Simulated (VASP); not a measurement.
Consider the following.

```
CELL_PARAMETERS angstrom
      1.45964     0.84272     4.75091
     -1.45964     0.84272     4.75091
      0.00000    -1.68544     4.75091
ATOMIC_POSITIONS crystal
  Li 0.00000 0.00000 0.00000
  Cr 0.50000 0.50000 0.50000
  O  0.24188 0.24188 0.24188
  O  0.75812 0.75812 0.75812
```

All values below come from PBE GGA, VASP's PBE PAW potentials (set 64) (plane waves; VASP). Numerical set-up: 520 eV cut-off, 7×7×7 Γ-centred mesh, Gaussian smearing of 0.050 eV, potentials Li_sv Cr_pv O.

The run has a spin-polarised start. With one Cr per cell, the order is ferromagnetic. Other spin orders were not tried in this run.

### Question
Estimate the cell moment, energy per atom (σ→0), pressure.

### Answer

```json
{
 "cell_moment": "3.00 μB",
 "energy per atom (σ→0)": "-7.398 eV/atom",
 "pressure": "4.53 GPa"
}
```

### Question
Give the moment on each site (PAW-sphere projection).

### Answer

```csv
site,moment (μB)
Li1,0.00
Cr2,2.81
O3,0.03
O4,0.03
```

The absolute energy has meaning only against runs of the same code, potentials and settings.

The structure comes from a computed database's LiCrO2 entry (R-3m); how it stands against other phases isn't given here. The cell was not relaxed at this level.
